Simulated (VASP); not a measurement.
# WSeS in VASP: notebook, part 2 of 2

VASP 6.6.1. The steps go on from the part before.

**4. Relaxation of cell and atoms, r2SCAN+rVV10**

This run uses another cell than the first one, of 64.52 Å³/atom, 1.018 times its volume.

Contents of INCAR:

```
PREC = Accurate
ENCUT = 600
EDIFF = 1E-7
ISMEAR = 0
SIGMA = 0.03
LREAL = False
LASPH = True
NELM = 120
ALGO = Normal
ISIF = 3
LWAVE = False
LCHARG = False
METAGGA = R2SCAN
LMIXTAU = True
LUSE_VDW = True
IVDW_NL = 2
BPARAM = 11.95
CPARAM = 0.0093
IBRION = 2
NSW = 90
EDIFFG = -0.005
LATTICE_CONSTRAINTS = .TRUE. .TRUE. .FALSE.
KPAR = 2
```

Contents of KPOINTS:

```
Automatic mesh
0
Gamma
  12 12 1
```

Contents of POSCAR:

```
WSeS                                    
1.0
    3.2377918649     -0.0000000000      0.0000000000
   -1.6188959325      2.8040100093      0.0000000000
    0.0000000000      0.0000000000     21.3211447300
  W               S               Se            
     1     1     1
Direct
     0.0000000000000000    0.0000000000000000    0.5026612600256093
     0.3333333300000021    0.6666666699999979    0.5744233985431308
     0.3333333300000021    0.6666666699999979    0.4229153414312600
```

Potentials or basis: VASP PAW PBE potentials, release 64 (W_sv, S, Se).

Command:

```
cat potpaw_PBE.64/W_sv/POTCAR potpaw_PBE.64/S/POTCAR potpaw_PBE.64/Se/POTCAR > POTCAR
mpirun -np 2 vasp_std > vasp.out
```

OUTCAR:

```text
PREC = Accurate
   ENCUT = 600
   EDIFF = 1E-7
   ISMEAR = 0
   LREAL = False
   LASPH = True
   NELM = 120
   ISIF = 3
   METAGGA = R2SCAN
   IVDW_NL = 2
   BPARAM = 11.95
   IBRION = 2
   NSW = 90
   EDIFFG = -0.005

 ion  position               nearest neighbor table
   1  0.000  0.000  0.503-   2 2.42   2 2.42   2 2.42   3 2.53   3 2.53   3 2.53
   2  0.333  0.667  0.574-   1 2.42   1 2.42   1 2.42
   3  0.333  0.667  0.423-   1 2.53   1 2.53   1 2.53

  LATTYP: Found a hexagonal cell.
 ALAT       =     3.2377918649
 C/A-ratio  =     6.5850881155

  Lattice vectors:

 A1 = (   3.2377918649,   0.0000000000,   0.0000000000)
 A2 = (  -1.6188959325,   2.8040100093,   0.0000000000)
 A3 = (   0.0000000000,   0.0000000000,  21.3211447300)

Analysis of symmetry for initial positions (statically):
=====================================================================
 Subroutine PRICEL returns:
 Original cell was already a primitive cell.

 Routine SETGRP: Setting up the symmetry group for a
 hexagonal supercell.

 Subroutine GETGRP returns: Found  6 space group operations
 (whereof  6 operations were pure point group operations)
 out of a pool of 24 trial point group operations.

The static configuration has the point symmetry C_3v.

Analysis of symmetry for dynamics (positions and initial velocities):
=====================================================================
 Subroutine PRICEL returns:
 Original cell was already a primitive cell.

 Routine SETGRP: Setting up the symmetry group for a
 hexagonal supercell.

 Subroutine GETGRP returns: Found  6 space group operations
 (whereof  6 operations were pure point group operations)
 out of a pool of 24 trial point group operations.

The dynamic configuration has the point symmetry C_3v.

 Subroutine INISYM returns: Found  6 space group operations
 (whereof  6 operations are pure point group operations),
 and found     1 'primitive' translations

[... 101 lines left out ...]
   NELECT =      26.0000    total number of electrons
   NUPDOWN=      -1.0000    fix difference up-down
   EMIN   =  10.00;   EMAX   =-10.00  energy-range for DOS
   EFERMI =   0.00;   METHOD = LEGACY
   ISMEAR =     0;   SIGMA  =   0.03  broadening in eV -4-tet -1-fermi 0-gaus
   EFERMI_NEDOS =   21; number of points for ismear=-14 and -15
   IALGO  =     38    algorithm
   IMIX   =      4    mixing-type and parameters
     AMIX     =   0.40;   BMIX     =  1.00
     AMIX_MAG =   1.60;   BMIX_MAG =  1.00
  volume/ion in A,a.u.               =      64.52       435.43
  Fermi-wavevector in a.u.,A,eV,Ry     =   0.838403  1.584352  9.563807  0.702920
  Thomas-Fermi vector in A             =   1.952452
   LORBIT       =      0    0 simple, 1 ext, 2 COOP (PROOUT), +10 PAW based schemes
   METAGGA = R2SCAN    functional components
   LHFCALC =     F    Hartree Fock is set to
   AEXX    =    0.0000 exact exchange contribution
   IVDW_NL    =     2    kernel type
   BPARAM     =11.9500
   IVDW    =     0    specifies the selected vdW correction
   LEPSILON=     F    determine dielectric tensor
   LRPA    =     F    only Hartree local field effects (RPA)
 conjugate gradient relaxation of ions
 non-spin polarized calculation
 Gauss-broadening in eV      SIGMA  =   0.03
  energy-cutoff  :      600.00
  volume of cell :      193.57
 maximum number of plane-waves:      6508
 NGX is ok and might be reduce to    28
   NGX = 13   NGY = 13   NGZ = 85

--------------------------------------- Ionic step        1  -------------------------------------------

 number of electron      25.9999999 magnetization

 Free energy of the ion-electron system (eV)
  ---------------------------------------------------
  ext. energy  EPLUGINS =         0.00000000
  ---------------------------------------------------
  free energy    TOTEN  =       -75.19763948 eV

  energy without entropy =      -75.19763948  energy(sigma->0) =      -75.19763948

------------------------ aborting loop because EDIFF is reached ----------------------------------------

  FORCE on cell =-STRESS in cart. coord.  units (eV):
  Direction    XX          YY          ZZ          XY          YZ          ZX
  --------------------------------------------------------------------------------------
  -------------------------------------------------------------------------------------
  Total       -0.0008243     -0.0008243     -0.0156397      0.0000000      0.0000000      0.0000000
  in kB       -0.0068229     -0.0068229     -0.1294497      0.0000000      0.0000000      0.0000000
  external PRESSURE =      -0.0476985 kB  Pullay stress =       0.0000000 kB
[... 61 lines left out ...]
--------------------------------------- Ionic step        3  -------------------------------------------

 number of electron      25.9999999 magnetization

 Free energy of the ion-electron system (eV)
  ---------------------------------------------------
  ext. energy  EPLUGINS =         0.00000000
  ---------------------------------------------------
  free energy    TOTEN  =       -75.19763975 eV

  energy without entropy =      -75.19763975  energy(sigma->0) =      -75.19763975

 E-fermi :  -1.9674     XC(G=0):  -3.7622

 val. band max:       -2.1684667544   @ k =   0.3333   0.3333   0.0000
 cond. band min:      -0.3277180576   @ k =   0.3333   0.3333   0.0000
 fundamental gap:      1.8407486967
 Fermi energy:        -1.9674157782

 k-point     1 :       0.0000    0.0000    0.0000
  band No.  band energies     occupation
      1     -78.1032      2.00000
      2     -41.6962      2.00000
      3     -41.5543      2.00000
      4     -41.5543      2.00000
      5     -17.6428      2.00000
      6     -16.0572      2.00000
[... 399 lines left out ...]
  FREE ENERGIE OF THE ION-ELECTRON SYSTEM (eV)
  ---------------------------------------------------
  free  energy   TOTEN  =       -75.1976397498 eV

  energy  without entropy=      -75.1976397498  energy(sigma->0) =      -75.19763975

 reached required accuracy - stopping structural energy minimisation
```

CONTCAR:

```text
WSeS
   1.00000000000000
     3.2377810193308858    0.0000000000000002    0.0000000000000000
    -1.6188905097154425    2.8040006167616074    0.0000000000000000
     0.0000000000000000    0.0000000000000000   21.3211447300000003
  W               S               Se
     1     1     1
Direct
     0.0000000000000000    0.0000000000000000    0.5026661504061555
     0.3333333300000021    0.6666666699999979    0.5744214577498300
     0.3333333300000021    0.6666666699999979    0.4229123918440217

  0.00000000E+00  0.00000000E+00  0.00000000E+00
  0.00000000E+00  0.00000000E+00  0.00000000E+00
  0.00000000E+00  0.00000000E+00  0.00000000E+00
```

Run time: 23 min. Hardware: 2 MPI ranks of AMD EPYC 9R45 (Zen 5), shared host; peak memory 0.94 GiB.

Results:

| Quantity | Value |
| --- | --- |
| Free energy | -75.1976 eV |
| Energy gained by relaxing | 0.0 meV/atom |
| Ionic steps | 3 |
| Largest force after relaxing | 0.004 eV/Å |
| Band gap on the k mesh | 1.84 eV, direct |

Forces in eV/Å, atoms in the order of the input:
```
W    0.000  0.000  0.004
S    0.000  0.000 -0.001
Se   0.000  0.000 -0.003
```

Final structure:
```
W S Se
1.0
     3.23778    0.00000    0.00000
    -1.61889    2.80400    0.00000
     0.00000    0.00000   21.32114
W S Se
1 1 1
Direct
  0.00000 0.00000 0.50267
  0.33333 0.66667 0.57442
  0.33333 0.66667 0.42291
```

Caveat: the PAW data sets were made with another functional, which shifts forces and pressure a little; spin-orbit coupling is left out, which moves the levels of the heavy elements. r2SCAN opens gaps a little over a GGA but as a rule still falls short of measured ones.
